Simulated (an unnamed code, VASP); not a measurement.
## NaH: VASP beside the unnamed code

One calculation is typed for both programs; each brings its own data sets. How far apart do they land? The cell is generated by rule, not measured, and may not be a known phase. The structure shown is the end of the unnamed-code relaxation below.

Method: plane waves, with VASP 6.6.1 beside it; r2SCAN, in the unnamed code.

## (1) Starting point

Symmetry: I4/mmm, No. 139, tetragonal system. The conventional cell has a = 3.323 Å, b = 3.323 Å, c = 4.841 Å, α = 90.00°, β = 90.00°, γ = 90.00°. H has 6 Na at 2.35 to 2.42 Å nearest. Na has 6 H at 2.35 to 2.42 Å nearest. Farther neighbours are not listed.

## (2) the unnamed code: relaxation, r2SCAN

The unnamed code runs on its default PAW (the set named soft_2) files.

This run makes the geometry at which the two programs are then compared.

File input.yaml:

```yaml
crystal:
  lattice:
    - [3.323, 0.0, 0.0]
    - [0.0, 3.323, 0.0]
    - [0.0, 0.0, 4.9383978326]
  atoms:
    - { symbol: H, position: [0.0, 0.0, 0.0] }
    - { symbol: Na, position: [0.5, 0.5, 0.0] }
    - { symbol: H, position: [0.5, 0.5, 0.5] }
    - { symbol: Na, position: [0.0, 0.0, 0.5] }
kpoints:
  mp_grid: { grid: [8, 8, 6] }
scf:
  occupations: { method: fixed }
  max_iter: 120
hamiltonian:
  xc: r2scan
output: {}
relax:
  f_tol: 0.01
  max_steps: 40
  cell: { fix: [a, b, angles] }
```

Started as:

```sh
$ dft run input.yaml --threads 4 --pin off --max-ram 10240MiB --backend cpu --events-out ev --progress --plain --runs-dir out
```

Numbers of over 12 decimals in the logs are rounded to 6 here.

The log of the run:

```text
Engine: dft, aarch64-unknown-linux-gnu
Pseudopotentials: kind: paw
Pseudopotential: H, paw, valence charge 1, recommended cutoff 500 eV (meta_gga), H.paw
Pseudopotential: Na, paw, valence charge 9, recommended cutoff 500 eV (meta_gga), Na.paw
Functional definition: r2SCAN
  parameter k0 = 0.174
  parameter k1 = 0.065
  parameter a1 = 4.9479
  exchange = r2scan_x(k0 = k0, k1 = k1, a1 = a1)
  correlation = r2scan_c
Crystal: 4 atoms, lattice volume = 54.531 Å³
Basis set: ecut = 500 eV, 1387 PW (Γ), exchange–correlation on 100×100×160 points (64 copies of the dense FFT grid, shifted against one another)
Bands: 14, of which v1, the nominal top of the filled ones, is band 10 counted from 1 (9 counted from 0)
Symmetry: 32 space group operations
Space group: I4/mmm (ITA 139), of the structure as read, at distance tolerance 3.8e-5 Å
k-points: 60 of 384
Non-local potential: H, projectors of the file, l = 0: 2, l = 1: 1
Non-local potential: Na, projectors of the file, l = 0: 3, l = 1: 2, l = 2: 1
PAW form: soft (Blöchl's): semilocal exchange-correlation on the pseudo side does not see the compensation charge
PAW frozen core: Na, regenerated for the run's functional (the file was generated under x = pbe(κ = 0.804, μ = 0.219515), c = pbe(β = 0.066725))
PAW one-centre angular grid: H, 302 points (default); XC on 160 Gauss nodes
PAW one-centre angular grid: Na, 302 points (default); XC on 339 of its mesh's 2595 points in the sphere
Initial density: superposition of atomic densities (neutral atoms: chi_scale 0, normalization atom), corrected by the library's trained network
Initial wavefunctions: pseudopotential atomic-orbital guess
Functional: x = r2scan, c = r2scan; τ floored in thin density (d = 2e-4 eV/Å³)
SCF iter   1: F=—  HF=-3010.262763 eV  |F-HF|=—  |Δ(HF+E_count)|=         —  Δρ=7.83e-3  dr2=1.58e-2  dr2_τ=1.80e-3  ethr=1.77e-3  ⟨swp⟩=3.8  Hψ=3581  notcnv=0  defer=92
preconditioner: auto → none  [insulator: Δε(μ)=4.321 eV  Ē_g=9.004 eV  n_scr=14 (ndim 8)  ℏωp=10.1 eV  f_vac=0.000  ε∞_Penn≈2.2]
SCF iter   2: F=—  HF=-3010.261110 eV  |F-HF|=—  |Δ(HF+E_count)|=   1.65e-3  Δρ=1.73e-3  dr2=1.18e-3  dr2_τ=3.72e-4  ethr=7.90e-5  ⟨swp⟩=2.0  Hψ=2058  notcnv=0  defer=107
SCF iter   3: F=—  HF=-3010.261560 eV  |F-HF|=—  |Δ(HF+E_count)|=   4.50e-4  Δρ=4.36e-4  dr2=4.46e-5  dr2_τ=1.07e-5  ethr=5.90e-6  ⟨swp⟩=3.0  Hψ=1562  notcnv=0  defer=118
SCF iter   4: F=—  HF=-3010.261640 eV  |F-HF|=—  |Δ(HF+E_count)|=   8.02e-5  Δρ=1.29e-4  dr2=2.59e-6  dr2_τ=8.94e-7  ethr=2.23e-7  ⟨swp⟩=2.0  Hψ=1532  notcnv=0  defer=78
iter 5 did not close the SCF: its close was put off for the readings that it lacked (scf_convergence_deferred on its scf_iter line)
SCF iter   5: F=-3010.261647 eV  HF=-3010.261647 eV  |F-HF|=9.72e-9  |Δ(HF+E_count)|=   6.65e-6  Δρ=7.72e-6  dr2=1.82e-8  dr2_τ=8.89e-10  ethr=1.30e-8  ⟨swp⟩=2.0  Hψ=1440  notcnv=0  defer=118
SCF iter   6: F=-3010.261647 eV  HF=-3010.261647 eV  |F-HF|=1.50e-10  |Δ(HF+E_count)|=   5.43e-9  Δρ=6.33e-7  dr2=1.35e-10  dr2_τ=7.68e-12  ethr=9.11e-11  ⟨swp⟩=1.0  Hψ=2520  notcnv=0
SCF 1 converged in 6 iterations: F = -3010.261647 eV  dr2 = 1.35e-10
  greatest PAW one-centre occupation: 1.000 electrons in one spin orbital (limit 2), on the Na atom at site 3 (counted from 0), in its partial waves of l = 0
relax step   1: F+E_penalty+E_count = -3010.26164656 eV  Δ(F+E_penalty+E_count) = +0.000e0 eV  max|allowed force component| = 4.113e-29 eV/Å  Δτ_max = 0.0000 Å  P = +0.369 GPa  Ω = 54.531 Å³  fix = [a, b, alpha, beta, gamma]  reactions: a +0.981, b +0.981 GPa  (6 SCF iters, dr2 threshold 1.00e-7 eV, accepted)
[...]
relax step   2: F+E_penalty+E_count = -3010.26436038 eV  Δ(F+E_penalty+E_count) = -2.714e-3 eV  max|allowed force component| = 7.453e-30 eV/Å  Δτ_max = 0.0000 Å  P = +0.674 GPa  Ω = 53.807 Å³  energy of the carried Pulay correction = +1.123e-4 eV  fix = [a, b, alpha, beta, gamma]  reactions: a +1.151, b +1.151 GPa  (4 SCF iters, dr2 threshold 4.00e-7 eV, accepted)
[...]
relax step   3: F+E_penalty+E_count = -3010.26470106 eV  Δ(F+E_penalty+E_count) = -3.407e-4 eV  max|allowed force component| = 5.528e-30 eV/Å  Δτ_max = 0.0000 Å  P = +0.836 GPa  Ω = 53.451 Å³  energy of the carried Pulay correction = +1.682e-4 eV  fix = [a, b, alpha, beta, gamma]  reactions: a +1.239, b +1.239 GPa  (4 SCF iters, dr2 threshold 1.98e-7 eV, accepted)
[...]
relax step   4: F+E_penalty+E_count = -3010.26454515 eV  Δ(F+E_penalty+E_count) = +1.559e-4 eV  max|allowed force component| = 7.715e-30 eV/Å  Δτ_max = 0.0000 Å  P = +0.833 GPa  Ω = 53.451 Å³  fix = [a, b, alpha, beta, gamma]  reactions: a +1.237, b +1.237 GPa  stress off target by 2.63e-2 GPa on what of the cell is left free  SCF on the basis re-selected at this cell (its energy is not comparable with the rows above)  (4 SCF iters)
basis re-selected at this cell: Δ(F+E_penalty+E_count) = +1.559e-4 eV, ΔP = -0.003 GPa vs the last step (what re-selecting the basis moved, of the pressure what is left beyond the Pulay correction that the steps carried, after the strain that the cell walked since its last selection, with what the two solves' SCF thresholds leave and, on support functions, any second-order correction that the steps lacked; it is no measure of the basis error at this ecutwfc). The dense FFT grid was sized anew with the basis: this SCF ran on 25×25×36 points, the steps before it on 25×25×40, so part of this shift can come from that change (see relax.cell in the input reference). [rest of the remark cut]
SCF converged after 4 iterations
Free energy (F): -3010.264545 eV
Harris-Foulkes:  -3010.264545 eV  (|F-HF|=2.27e-12)
Internal energy: -3010.264545 eV  (E = F + TS)
E sigma→0 (E₀):  -3010.264545 eV
Fermi energy:    0.807209 eV
--- Per-component energies (eV) ---
  E_band       = -471.309739
  E_kinetic    = 269.377009
  E_local      = -2628.137307  (includes V_loc(G=0)·N_el)
  E_nonlocal   = 234.877037
  E_hartree    = 942.336883
  E_xc         = -92.243682
  E_vxc        = -135.948215  (∫ρ·V_xc dr)
  E_paw        = -536.331568  (= ΣΔE_a)
  E_vpaw       = -106.740563  (= ΣTr[D̂ρ^β])
  E_aug_tail   = -0.000882  (compensation charges beyond the density's cutoff)
  E_vtau       = 10.589189  (kinetic-family band-sum trace: ∫τ·v_τ [+ j·A + Jᵃ·Aᵃ] dr)
  E_ewald      = -1200.089500
  E_core_change = -0.052535  (= ΣΔE_core)
  E_smearing   = -0.000000  (= −TS)
  E_closure    = -0.000000  (closes the sum)
  Σ components = -3010.264545   (vs F -3010.264545, Δ=0.00e0)
--- Forces (eV/Å), atoms counted from 1 ---
  atom   1  H      0.00000000     0.00000000     0.00000000
  atom   2  Na    -0.00000000     0.00000000     0.00000000
  atom   3  H      0.00000000    -0.00000000     0.00000000
  atom   4  Na     0.00000000    -0.00000000    -0.00000000
  max |Σ_I F_I| component: 7.01e-30 eV/Å
--- Stress (GPa, compression-positive) ---
        1.236819       0.000000       0.000000
        0.000000       1.236819      -0.000000
        0.000000      -0.000000       0.026312
  P = ⅓ Tr σ = 0.8333 GPa (8.333 kbar)
--- Relaxed structure (3 steps of the walk, 3 accepted, 1 SCFs on fresh bases) ---
  F+E_penalty+E_count = -3010.26454515 eV   max|allowed force component| = 7.715e-30 eV/Å   (the final SCF, on the basis selected at the relaxed cell)
  cell:  # Å, volume = 53.4505 Å³
    - [3.323, 0, 0]
    - [0, 3.323, 0]
    - [0, 0, 4.840513]
  atoms:
    - { symbol: H, position: [0, 0, 0] }
    - { symbol: Na, position: [0.5, 0.5, 0] }
    - { symbol: H, position: [0.5, 0.5, 0.500000] }
    - { symbol: Na, position: [0, 0, 0.500000] }
```

It took 4.1 s on 4 threads of Arm Neoverse V2, shared host; peak memory 0.46 GiB.

## (3) VASP: single point, r2SCAN

The same cell, functional and mesh now go to VASP, with its own data sets.

Lines of VASP's logs that name or quote its potential files are left out.

File INCAR:

```
SYSTEM = NaH
PREC = Accurate
ENCUT = 520
EDIFF = 1E-6
ISMEAR = 0
SIGMA = 0.01
LREAL = .False.
LASPH = .True.
NELM = 60
ALGO = Normal
ISIF = 2
LWAVE = .False.
LCHARG = .True.
METAGGA = R2SCAN
LMIXTAU = .True.
LELF = .True.
LVHAR = .True.
NBANDS = 16
```

File POSCAR:

```
NaH
1.0
    3.3230000000      0.0000000000      0.0000000000
    0.0000000000      3.3230000000      0.0000000000
    0.0000000000      0.0000000000      4.8405126613
H Na
2 2
Direct
    0.0000000000      0.0000000000      0.0000000000
    0.5000000000      0.5000000000      0.5000000000
    0.5000000000      0.5000000000      0.0000000000
    0.0000000000      0.0000000000      0.5000000000
```

File KPOINTS:

```
Automatic mesh
0
Gamma
  8 8 6
  0 0 0
```

The projector-augmented-wave data sets are H and Na_pv (PBE family, release 64).

Started as:

```sh
$ mpirun -np 1 vasp_std > vasp.out
```

The log of the run:

```text
[banner, memory and clock lines left out]
POSCAR found type information on POSCAR H Na
 POSCAR found :  2 types and       4 ions
|                                                                             |
|                                                                             |
|     You enforced a specific xc type in the INCAR file but a different       |
|     [... a line on the potential file left out ...]
|     I HOPE YOU KNOW WHAT YOU ARE DOING!                                     |
|                                                                             |

 LDA part: xc-table for (None), standard interpolation
 POSCAR, INCAR and KPOINTS ok, starting setup
 FFT: planning ... GRIDC
 FFT: planning ... GRID_SOFT
 FFT: planning ... GRID
 WAVECAR not read
 entering main loop
N       E                     dE             d eps       ncg     rms          rms(c)
DAV:   1     0.107770390962E+03    0.10777E+03   -0.83194E+03  1920   0.111E+03
DAV:   2    -0.113761071062E+02   -0.11915E+03   -0.11590E+03  2024   0.318E+02
DAV:   3    -0.167420456250E+02   -0.53659E+01   -0.53570E+01  2600   0.695E+01
DAV:   4    -0.168096441997E+02   -0.67599E-01   -0.67596E-01  2128   0.860E+00
DAV:   5    -0.168108897985E+02   -0.12456E-02   -0.12456E-02  2512   0.113E+00    0.440E+00
DAV:   6    -0.156260704666E+02    0.11848E+01   -0.43113E-01  2176   0.884E+00    0.235E+00
DAV:   7    -0.148772482990E+02    0.74882E+00   -0.38837E-01  2280   0.683E+00    0.407E-01
DAV:   8    -0.153417109590E+02   -0.46446E+00   -0.16657E-01  1928   0.432E+00    0.480E-01
DAV:   9    -0.151349449351E+02    0.20677E+00   -0.15965E-01  1920   0.340E+00    0.578E-01
DAV:  10    -0.151785564767E+02   -0.43612E-01   -0.10318E-01  1944   0.257E+00    0.196E-01
DAV:  11    -0.151928217838E+02   -0.14265E-01   -0.37365E-03  2104   0.531E-01    0.129E-01
DAV:  12    -0.151963367426E+02   -0.35150E-02   -0.68304E-04  2056   0.280E-01    0.141E-01
DAV:  13    -0.151951583401E+02    0.11784E-02   -0.94807E-04  2024   0.351E-01    0.399E-02
DAV:  14    -0.151955432825E+02   -0.38494E-03   -0.18797E-04  1960   0.143E-01    0.307E-02
DAV:  15    -0.151970723299E+02   -0.15290E-02   -0.58403E-04  1920   0.263E-01    0.972E-03
DAV:  16    -0.151972426901E+02   -0.17036E-03   -0.15886E-04  1968   0.134E-01    0.288E-03
DAV:  17    -0.151972423096E+02    0.38050E-06   -0.59968E-06  2192   0.238E-02
   1 F= -.15197242E+02 E0= -.15197242E+02  d E =-.128713E-57
```

OUTCAR, selected parts (step 3):

```text
 ion  position               nearest neighbor table
   1  0.000  0.000  0.000-
   2  0.500  0.500  0.500-
   3  0.500  0.500  0.000-
   4  0.000  0.000  0.500-

   2 primitive cells build up your supercell.

   2 primitive cells build up your supercell.

----------------------------------------------------------------------------------------

  volume of cell :      26.7253

  direct lattice vectors                    reciprocal lattice vectors
     1.661500000 -1.661500000 -2.420256331     0.300932892  0.000000000 -0.206589688
    -1.661500000  1.661500000 -2.420256331     0.000000000  0.300932892 -0.206589688
     1.661500000  1.661500000  2.420256331     0.300932892  0.300932892  0.000000000

 Following reciprocal coordinates:
            Coordinates               Weight
  0.000000  0.000000  0.000000      1.000000
  0.125000  0.000000  0.000000      4.000000
  0.250000  0.000000  0.000000      4.000000
  0.375000  0.000000  0.000000      4.000000
  0.500000  0.000000  0.000000      2.000000
  0.125000  0.125000  0.000000      4.000000
  0.250000  0.125000  0.000000      8.000000
  0.375000  0.125000  0.000000      8.000000
  0.500000  0.125000  0.000000      4.000000
  0.250000  0.250000  0.000000      4.000000
  0.375000  0.250000  0.000000      8.000000
  0.500000  0.250000  0.000000      4.000000
  0.375000  0.375000  0.000000      4.000000
  0.500000  0.375000  0.000000      4.000000
  0.500000  0.500000  0.000000      1.000000
[...]
13       9.9084      0.00000
     14       9.9084      0.00000
     15      13.9285      0.00000
     16      13.9285      0.00000

 k-point    13 :       0.3750    0.3750    0.0000
  band No.  band energies     occupation
      1     -24.1647      2.00000
      2     -24.1618      2.00000
      3     -24.1339      2.00000
      4     -24.1205      2.00000
      5     -24.1203      2.00000
      6     -24.1143      2.00000
      7      -2.1916      2.00000
      8      -1.3451      2.00000
      9       4.5216      0.00000
     10       5.1264      0.00000
     11       7.1721      0.00000
     12       8.9544      0.00000
     13       9.9629      0.00000
     14      10.6468      0.00000
     15      10.6720      0.00000
     16      13.1292      0.00000

 k-point    14 :       0.5000    0.3750    0.0000
  band No.  band energies     occupation
      1     -24.1691      2.00000
      2     -24.1691      2.00000
      3     -24.1262      2.00000
      4     -24.1262      2.00000
      5     -24.1185      2.00000
      6     -24.1185      2.00000
      7      -1.6082      2.00000
      8      -1.6082      2.00000
      9       4.4848      0.00000
     10       4.4848      0.00000
     11       8.5089      0.00000
     12       8.5089      0.00000
     13       9.9043      0.00000
     14       9.9043      0.00000
     15      11.7671      0.00000
     16      11.7671      0.00000

 k-point    15 :       0.5000    0.5000    0.0000
  band No.  band energies     occupation
      1     -24.1738      2.00000
      2     -24.1738      2.00000
      3     -24.1253      2.00000
      4     -24.1253      2.00000
      5     -24.1203      2.00000
      6     -24.1203      2.00000
      7      -1.4196      2.00000
      8      -1.4196      2.00000
      9       4.1534      0.00000
     10       4.1534      0.00000
     11       9.5325      0.00000
     12       9.5325      0.00000
     13      10.3173      0.00000
     14      10.3173      0.00000
     15      10.3399      0.00000
     16      10.3399      0.00000

 [... further k-points ...]

------------------------ aborting loop because EDIFF is reached ----------------------------------------

  FORCE on cell =-STRESS in cart. coord.  units (eV):
  Direction    XX          YY          ZZ          XY          YZ          ZX
  --------------------------------------------------------------------------------------
  augment    90.21181    90.21181    90.00514    -0.00000     0.00000    -0.00000
  -------------------------------------------------------------------------------------
  Total        0.4162078      0.4162078     -0.0676604      0.0000000      0.0000000      0.0000000
  in kB       12.4758111     12.4758111     -2.0281163      0.0000000      0.0000000      0.0000000
  external PRESSURE =       7.6411687 kB  Pullay stress =       0.0000000 kB

 VOLUME and BASIS-vectors are now :
 -----------------------------------------------------------------------------
  energy-cutoff  :      520.00
  volume of cell :       53.45
      direct lattice vectors                 reciprocal lattice vectors
     3.323000000  0.000000000  0.000000000     0.300932892  0.000000000  0.000000000
     0.000000000  3.323000000  0.000000000     0.000000000  0.300932892  0.000000000
     0.000000000  0.000000000  4.840512661     0.000000000  0.000000000  0.206589688

 POSITION                                       TOTAL-FORCE (eV/Angst)
 -----------------------------------------------------------------------------------
      0.00000      0.00000      0.00000         0.000000      0.000000     -0.000000
      1.66150      1.66150      2.42026         0.000000      0.000000     -0.000000
      1.66150      1.66150      0.00000        -0.000000     -0.000000      0.000000
      0.00000      0.00000      2.42026         0.000000      0.000000      0.000000
 -----------------------------------------------------------------------------------
    total drift:                                0.000000      0.000000      0.000000

  FREE ENERGIE OF THE ION-ELECTRON SYSTEM (eV)
  ---------------------------------------------------
  free  energy   TOTEN  =       -15.1972423096 eV

  energy  without entropy=      -15.1972423096  energy(sigma->0) =      -15.19724231

[... 9 further parts left out ...]
```

The run ends at a pressure of 0.76 GPa.

## (4) Side by side

Known differences besides the potentials themselves: VASP keeps PBE cores, the unnamed code makes them for the functional; fixed occupations in the unnamed code, narrow Gaussian smearing in VASP; the data sets hold 20 valence electrons in the unnamed code (on its default PAW (the set named soft_2) files) and 16 in VASP; the cutoff is 500 eV in the unnamed code and 520 eV in VASP; the unnamed code's pressure holds a Pulay correction, VASP's none. Total energies have different zeros and are not compared.

Both answers:

```csv
quantity,unnamed code,VASP,difference
pressure (GPa),0.83,0.76,+0.07
gap on the k mesh (eV),4.433,4.444,-0.010
```

A gap on the mesh is an upper bound, since the band edges may lie between its points.

## (5) Outcome

```yaml
difference_in_gap_on_the_k_mesh_single_point_r2scan: -0.010 eV
```

**Reading.** The difference in gap on the k mesh is -0.010 eV (single point, r2SCAN), within the 0.08 eV picked in this series as the mark of a large difference. The data sets hold unlike numbers of valence electrons (20 in the unnamed code and 16 in VASP), so part of the differences may come from the potentials. 1 further pair of this series is not shown here. How closely two codes agree says nothing of how well the functional describes the real material.

[Lines on the potential files, build, host, timing and source positions are cut from VASP's logs without a mark.]

[Logs are printed without paths, hosts, clocks, repeated set-up lines and the standing remarks that a program may print on its own settings, such as how far it seeks lower states.]

[Hosts, paths, dates, database ids (printed as entryN), source tags and the programs' standing remarks are cut or masked in the printed files.]

[VASP runs that did not converge can be left out without a line of their own.]
